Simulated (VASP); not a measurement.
# Be3PF3 in VASP: a series of runs

Runs on Be3PF3. Level: PBEsol. Tasks: single point.

All numbers are computed with VASP 6.6.1; they aren't measurements. Logs are shortened: lines on timing, memory, paths and dates and some standing lists are left out, and cuts for length are marked.

### 1 The cell of the first run

Symmetry: R3m, No. 160, trigonal system. Conventional cell: a = 5.853 Å, b = 5.853 Å, c = 7.168 Å, α = 90.00°, β = 90.00°, γ = 120.00°. Be (site symmetry m) has 4 F at 2.03 to 2.11 Å and 2 P at 2.07 Å within 2.7 Å. P (site symmetry 3m) has 6 Be at 2.07 Å within 2.7 Å. F (site symmetry m) has 4 Be at 2.03 to 2.11 Å within 2.7 Å.

### 2 Single point, PBEsol (atoms displaced along a vibrational mode)

The input, INCAR:

```
  ALGO = Normal
  EDIFF = 1E-6
  ENCUT = 520
  GGA = PS
  ISIF = 2
  ISMEAR = 0
  LASPH = True
  LCHARG = False
  LREAL = False
  LWAVE = False
  NBANDS = 25
  NELM = 80
  PREC = Accurate
  SIGMA = 0.02
```

The input, KPOINTS:

```
k-points
0
Gamma
  8 8 8
```

The input, POSCAR:

```
Be3PF3
1.0
    4.1386694348      0.0000000000      0.0000000000
    0.0000000000      4.1386694348      0.0000000000
    0.0000000000      0.0000000000      4.1386694348
Be P F
3 1 3
Direct
   -0.0003070312      0.4931693033      0.4931693033
    0.5068306967      0.0003070312      0.4931693033
    0.5068306967      0.4931693033      0.0003070312
    0.4990558678      0.5009441322      0.5009441322
    0.5004896815      0.0026426378      0.0026426378
   -0.0026426378      0.4995103185      0.0026426378
   -0.0026426378      0.0026426378      0.4995103185
```

Potentials or basis: VASP PAW PBE potentials, release 64 (Be, P, F).

Started as:

```console
> cat potpaw_PBE.64/Be/POTCAR potpaw_PBE.64/P/POTCAR potpaw_PBE.64/F/POTCAR > POTCAR
> mpirun -np 1 vasp_std > vasp.out
```

OUTCAR:

```text
EDIFF = 1E-6
   ENCUT = 520
   GGA = PS
   ISIF = 2
   ISMEAR = 0
   LASPH = True
   LREAL = False
   NELM = 80
   PREC = Accurate

 ion  position               nearest neighbor table
   1  1.000  0.493  0.493-   6 2.03   7 2.03   4 2.07   4 2.07   6 2.11   7 2.11
   2  0.507  0.000  0.493-   5 2.03   7 2.03   4 2.07   4 2.07   5 2.11   7 2.11
   3  0.507  0.493  0.000-   5 2.03   6 2.03   4 2.07   4 2.07   5 2.11   6 2.11
   4  0.499  0.501  0.501-   1 2.07   2 2.07   3 2.07   1 2.07   3 2.07   2 2.07
   5  0.500  0.003  0.003-   2 2.03   3 2.03   2 2.11   3 2.11
   6  0.997  0.500  0.003-   1 2.03   3 2.03   1 2.11   3 2.11
   7  0.997  0.003  0.500-   1 2.03   2 2.03   2 2.11   1 2.11

  LATTYP: Found a simple cubic cell.
 ALAT       =     4.1386694348

  Lattice vectors:

 A1 = (   4.1386694348,   0.0000000000,   0.0000000000)
 A2 = (   0.0000000000,   4.1386694348,   0.0000000000)
 A3 = (   0.0000000000,   0.0000000000,   4.1386694348)

Analysis of symmetry for initial positions (statically):
=====================================================================
 Subroutine PRICEL returns:
 Original cell was already a primitive cell.

 Routine SETGRP: Setting up the symmetry group for a
 simple cubic supercell.

 Subroutine GETGRP returns: Found  6 space group operations
 (whereof  6 operations were pure point group operations)
 out of a pool of 48 trial point group operations.

The static configuration has the point symmetry C_3v.

Analysis of symmetry for dynamics (positions and initial velocities):
=====================================================================
 Subroutine PRICEL returns:
 Original cell was already a primitive cell.

 Routine SETGRP: Setting up the symmetry group for a
 simple cubic supercell.

 Subroutine GETGRP returns: Found  6 space group operations
 (whereof  6 operations were pure point group operations)
 out of a pool of 48 trial point group operations.

The dynamic configuration has the point symmetry C_3v.

 Subroutine INISYM returns: Found  6 space group operations
 (whereof  6 operations are pure point group operations),
 and found     1 'primitive' translations

----------------------------------------------------------------------------------------

[... 103 lines left out ...]
   LREAL  =      F    real-space projection
   EDIFFG = 0.1E-04   stopping-criterion for IOM
   NSW    =      0    number of steps for IOM
   IBRION =     -1    ionic relax: 0-MD 1-quasi-New 2-CG
   NFREE  =      0    steps in history (QN), initial steepest desc. (CG)
   ISIF   =      2    stress and relaxation
   ISYM   =      2    0-nonsym 1-usesym 2-fastsym
   POTIM  = 0.5000    time-step for ionic-motion
   TEBEG  =    0.0;   TEEND  =   0.0 temperature during run
   PSTRESS=    0.0 pullay stress
   NELECT =      32.0000    total number of electrons
   NUPDOWN=      -1.0000    fix difference up-down
   EMIN   =  10.00;   EMAX   =-10.00  energy-range for DOS
   EFERMI =   0.00;   METHOD = LEGACY
   ISMEAR =     0;   SIGMA  =   0.02  broadening in eV -4-tet -1-fermi 0-gaus
   EFERMI_NEDOS =   21; number of points for ismear=-14 and -15
   IALGO  =     38    algorithm
   IMIX   =      4    mixing-type and parameters
     AMIX     =   0.40;   BMIX     =  1.00
     AMIX_MAG =   1.60;   BMIX_MAG =  1.00
  volume/ion in A,a.u.               =      10.13        68.34
  Fermi-wavevector in a.u.,A,eV,Ry     =   1.255830  2.373174 21.457860  1.577108
  Thomas-Fermi vector in A             =   2.389567
   LORBIT       =      0    0 simple, 1 ext, 2 COOP (PROOUT), +10 PAW based schemes
   GGA     = PS    functional components
   LHFCALC =     F    Hartree Fock is set to
   AEXX    =    0.0000 exact exchange contribution
   IVDW    =     0    specifies the selected vdW correction
   LEPSILON=     F    determine dielectric tensor
   LRPA    =     F    only Hartree local field effects (RPA)
 non-spin polarized calculation
 Gauss-broadening in eV      SIGMA  =   0.02
  energy-cutoff  :      520.00
  volume of cell :       70.89
 maximum number of plane-waves:      1935
   NGX = 15   NGY = 15   NGZ = 15

 number of electron      32.0000014 magnetization

 Free energy of the ion-electron system (eV)
  ---------------------------------------------------
  ext. energy  EPLUGINS =         0.00000000
  ---------------------------------------------------
  free energy    TOTEN  =       -34.11531577 eV

  energy without entropy =      -34.11531577  energy(sigma->0) =      -34.11531577

 E-fermi :   3.2776     XC(G=0): -10.2916

 val. band max:        3.1918460880   @ k =   0.5000   0.5000   0.5000
 cond. band min:       6.6842810679   @ k =   0.0000   0.0000   0.0000
 fundamental gap:      3.4924349799
 Fermi energy:         3.2776063338

 k-point     1 :       0.0000    0.0000    0.0000
  band No.  band energies     occupation
      1     -19.5761      2.00000
      2     -18.9622      2.00000
      3     -18.9622      2.00000
      4      -6.6563      2.00000
      5      -3.2159      2.00000
      6      -3.2151      2.00000
[... 661 lines left out ...]
     24      13.2049      0.00000
     25      13.4367      0.00000

 [... further k-points ...]

------------------------ aborting loop because EDIFF is reached ----------------------------------------

  FORCE on cell =-STRESS in cart. coord.  units (eV):
  Direction    XX          YY          ZZ          XY          YZ          ZX
  --------------------------------------------------------------------------------------
  -------------------------------------------------------------------------------------
  Total        0.0715762      0.0715762      0.0715762     -0.0142392      0.0142392     -0.0142392
  in kB        1.6176954      1.6176954      1.6176954     -0.3218208      0.3218208     -0.3218208
  external PRESSURE =       1.6176954 kB  Pullay stress =       0.0000000 kB

 VOLUME and BASIS-vectors are now :
 -----------------------------------------------------------------------------
  energy-cutoff  :      520.00
  volume of cell :       70.89
      direct lattice vectors                 reciprocal lattice vectors
     4.138669435  0.000000000  0.000000000     0.241623550  0.000000000  0.000000000
     0.000000000  4.138669435  0.000000000     0.000000000  0.241623550  0.000000000
     0.000000000  0.000000000  4.138669435     0.000000000  0.000000000  0.241623550

 POSITION                                       TOTAL-FORCE (eV/Angst)
 -----------------------------------------------------------------------------------
      4.13740      2.04106      2.04106        -0.009792     -0.220295     -0.220295
      2.09760      0.00127      2.04106         0.220295      0.009792     -0.220295
      2.09760      2.04106      0.00127         0.220295     -0.220295      0.009792
      2.06543      2.07324      2.07324        -0.108371      0.108371      0.108371
      2.07136      0.01094      0.01094         0.034619      0.178523      0.178523
      4.12773      2.06731      0.01094        -0.178523     -0.034619      0.178523
      4.12773      0.01094      2.06731        -0.178523      0.178523     -0.034619
 -----------------------------------------------------------------------------------
    total drift:                               -0.000104      0.000105      0.000104

  FREE ENERGIE OF THE ION-ELECTRON SYSTEM (eV)
  ---------------------------------------------------
  free  energy   TOTEN  =       -34.1153157681 eV

  energy  without entropy=      -34.1153157681  energy(sigma->0) =      -34.11531577
```

It took 49 s on 1 thread of Intel Xeon 6975P-C (Granite Rapids), shared host; peak memory 0.23 GiB.

What came out:

```
Free energy            : -34.1153 eV
Pressure               : 0.2 GPa
Largest force          : 0.312 eV/Å
Band gap on the k mesh : 3.49 eV (least direct gap 3.55 eV)
```

Forces on the atoms (eV/Å):
```
Be  -0.010 -0.220 -0.220
Be   0.220  0.010 -0.220
Be   0.220 -0.220  0.010
P   -0.108  0.108  0.108
F    0.035  0.179  0.179
F   -0.179 -0.035  0.179
F   -0.179  0.179 -0.035
```

Caveat: the cell differs from its parent crystal (atoms displaced along a vibrational mode); the PAW data sets were made with another functional, which shifts forces and pressure a little. A k mesh can miss the band edges.

### 3 Single point, PBEsol (atoms displaced along a vibrational mode)

The input, INCAR:

```
SYSTEM = Be3PF3
PREC = Accurate
ENCUT = 520
EDIFF = 1E-6
ISMEAR = 0
SIGMA = 0.02
LREAL = .False.
LASPH = .True.
NELM = 60
ALGO = Normal
ISIF = 2
LWAVE = .False.
LCHARG = .True.
GGA = PS
LELF = .True.
LVHAR = .True.
NBANDS = 25
```

The input, KPOINTS:

```
regular mesh
0
Gamma
  8 8 8
  0 0 0
```

The input, POSCAR:

```
Be3PF3
1.0
    4.1386694348      0.0000000000      0.0000000000
    0.0000000000      4.1386694348      0.0000000000
    0.0000000000      0.0000000000      4.1386694348
Be P F
3 1 3
Direct
    0.0000000000      0.4931658540      0.4931658540
    0.5000000000      0.0003071863      0.4931658540
    0.5000000000      0.4931658540      0.0003071863
    0.5000000000      0.5009446090      0.5009446090
    0.5000000000      0.0026439722      0.0026439722
    0.0000000000      0.4995100713      0.0026439722
    0.0000000000      0.0026439722      0.4995100713
```

Potentials or basis: VASP PAW PBE potentials, release 64 (Be, P, F).

Started as:

```console
> cat potpaw_PBE.64/Be/POTCAR potpaw_PBE.64/P/POTCAR potpaw_PBE.64/F/POTCAR > POTCAR
> mpirun -np 1 vasp_std > vasp.out
```

Run time: 86 s. Hardware: 1 thread of Intel Xeon 6975P-C (Granite Rapids), shared host; peak memory 0.27 GiB.

The run converged. Its results:

```
Free energy            : -34.1069 eV
Pressure               : 0.1 GPa
Largest force          : 0.312 eV/Å
Band gap on the k mesh : 3.49 eV (least direct gap 3.54 eV)
```

Forces in eV/Å, atoms in the order of the input:
```
Be   0.000 -0.221 -0.221
Be   0.000  0.010 -0.221
Be   0.000 -0.221  0.010
P    0.000  0.108  0.108
F    0.000  0.179  0.179
F    0.000 -0.035  0.179
F    0.000  0.179 -0.035
```

Levels at points of the mesh, in eV from the valence-band top:
```csv
k point,band 12,band 13,band 14,band 15,band 16,band 17,band 18,band 19,band 20,band 21
"(0.00, 0.00, 0.00)",-2.99,-2.99,-0.95,-0.95,-0.94,3.49,3.49,5.94,8.69,8.69
"(0.50, 0.00, 0.00)",-3.09,-3.09,-2.55,-1.57,-1.57,4.78,5.12,7.61,7.65,8.08
"(0.00, 0.50, 0.00)",-3.10,-3.09,-2.55,-1.57,-1.56,4.77,5.11,7.63,7.64,8.07
"(0.50, 0.50, 0.00)",-3.39,-2.69,-2.50,-1.04,-1.03,4.12,5.67,5.95,7.48,7.49
"(0.00, 0.50, 0.50)",-3.39,-2.69,-2.49,-1.04,-1.04,4.12,5.66,5.95,7.49,7.49
"(0.50, 0.50, 0.50)",-2.66,-2.65,0.00,0.00,0.00,3.54,3.54,3.54,5.62,5.62
```

Caveat: the cell differs from its parent crystal (atoms displaced along a vibrational mode); the PAW data sets were made with another functional, which shifts forces and pressure a little. A k mesh can miss the band edges.
